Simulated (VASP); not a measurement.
The system is BP(110).

The cell holds 18 atoms: 9 B and 9 P. Its edges and angles: a = 3.215 Å, b = 4.547 Å, c = 28.861 Å, α = 90.0°, β = 90.0°, γ = 90.0°. It derives from BP. Vacuum lies along c.

```
B P
1.0
     3.21526    0.00000    0.00000
     0.00000    4.54707    0.00000
     0.00000    0.00000   28.86105
B P
9 9
Direct
  0.00000 0.05032 0.28892
  0.50000 0.49370 0.33218
  0.00000 0.99377 0.38865
  0.50000 0.49136 0.44410
  0.00000 0.99183 0.50000
  0.50000 0.49136 0.55590
  0.00000 0.99377 0.61135
  0.50000 0.49370 0.66782
  0.00000 0.05032 0.71108
  0.00000 0.73744 0.33239
  0.50000 0.25707 0.27215
  0.00000 0.74145 0.44418
  0.50000 0.24306 0.38801
  0.00000 0.74145 0.55582
  0.50000 0.24182 0.50000
  0.00000 0.73744 0.66761
  0.50000 0.24306 0.61199
  0.50000 0.25707 0.72785
```

Level of theory: PBE; plane waves and PAW (B, P), in VASP 6.6.1. Run with PAW datasets (B, P), PAW release PBE 64, 7×5×1 k-mesh, ENCUT 360 eV, ISMEAR 0, SIGMA 0.03 eV. The bulk edges are read on a mesh, so a band minimum between its points makes the gap too large and the affinity too small. Semilocal band edges put the valence top too high and the gap too small.

Q: Predict the electronic bands.

The 72 valence electrons fill 36 bands exactly, which allows a gap. On this path the gap is indirect, 0.37 eV, with the valence top at Γ and the conduction bottom at X. The least direct gap is 1.36 eV.

Electronic bands along the path, in eV, zero at the valence-band top; v1 is the highest filled band, c1 the lowest empty one:

| point | v4 | v3 | v2 | v1 | c1 | c2 | c3 | c4 |
| --- | --- | --- | --- | --- | --- | --- | --- | --- |
| Γ | -0.28 | -0.24 | -0.07 | 0.00 | 1.61 | 1.82 | 1.90 | 2.34 |
| 0.46 of the way | -2.07 | -1.50 | -1.11 | -0.82 | 1.69 | 1.85 | 2.22 | 2.46 |
| X | -2.58 | -2.35 | -1.16 | -0.99 | 0.37 | 0.42 | 1.56 | 1.83 |
| 0.46 of the way | -2.29 | -2.26 | -0.99 | -0.84 | 0.76 | 0.89 | 2.46 | 2.55 |
| S | -1.91 | -1.78 | -0.81 | -0.64 | 1.25 | 1.41 | 4.06 | 4.12 |
| 0.46 of the way | -1.70 | -1.67 | -0.74 | -0.70 | 1.54 | 1.63 | 3.88 | 3.92 |
| Y | -1.76 | -1.66 | -0.83 | -0.76 | 1.21 | 1.37 | 2.35 | 2.83 |
| 0.46 of the way | -1.21 | -1.19 | -0.49 | -0.40 | 1.40 | 1.64 | 2.03 | 2.55 |
| Γ | -0.28 | -0.24 | -0.07 | 0.00 | 1.61 | 1.82 | 1.90 | 2.34 |
| 0.54 of the way | -1.68 | -1.48 | -0.82 | -0.72 | 1.42 | 1.57 | 2.79 | 2.94 |
| S | -1.91 | -1.78 | -0.81 | -0.64 | 1.25 | 1.41 | 4.06 | 4.12 |

Of the projections kept (B, P), the largest for each band there; the rest of the weight can lie on other orbitals:

| point | v4 | v3 | v2 | v1 | c1 | c2 | c3 | c4 |
| --- | --- | --- | --- | --- | --- | --- | --- | --- |
| Γ | B 0.53 | P 0.63 | B 0.54 | P 0.60 | B 0.62 | B 0.75 | B 0.63 | B 0.83 |
| X | P 0.56 | P 0.51 | P 0.75 | P 0.71 | B 0.86 | B 0.82 | B 0.73 | B 0.66 |
| S | P 0.53 | P 0.54 | P 0.75 | P 0.73 | B 0.91 | B 0.91 | B 0.60 | B 0.57 |
| Y | B 0.50 | B 0.50 | P 0.71 | P 0.71 | B 0.87 | B 0.89 | B 0.51 | B 0.59 |
| Γ | B 0.53 | P 0.63 | B 0.54 | P 0.60 | B 0.62 | B 0.75 | B 0.63 | B 0.83 |
| S | P 0.53 | P 0.54 | P 0.75 | P 0.73 | B 0.91 | B 0.91 | B 0.60 | B 0.57 |

Wall times in the study that this comes from, which may hold more runs than are used here (VASP, PBE, BP), all on 4 MPI ranks of Intel Xeon Platinum 8488C (Sapphire Rapids), shared host:

| run | atoms | k-mesh | cutoff | wall time |
| --- | --- | --- | --- | --- |
| cell relaxation | 2 | 7×7×7 | 420 eV | 4.2 s |
| SCF | 2 | 16×16×16 | 360 eV | 3.2 s |
| relaxation of atoms | 18 | 7×5×1 | 360 eV | 4.5 min |
| SCF and bands | 18 | 7×5×1 | 360 eV | 2.5 min |

[Lines on the potential files, build, host, timing and source positions are cut from VASP's logs without a mark.]

[Logs are printed without paths, hosts, clocks, repeated set-up lines and the standing remarks that a program may print on its own settings, such as how far it seeks lower states.]

[Hosts, paths, dates, database ids (printed as entryN), source tags and the programs' standing remarks are cut or masked in the printed files.]

[Runs that stopped without an error message from VASP are left out.]

[In band tables of VASP the shares of atoms and orbitals are scaled to a sum of 1 inside the atoms' spheres.]
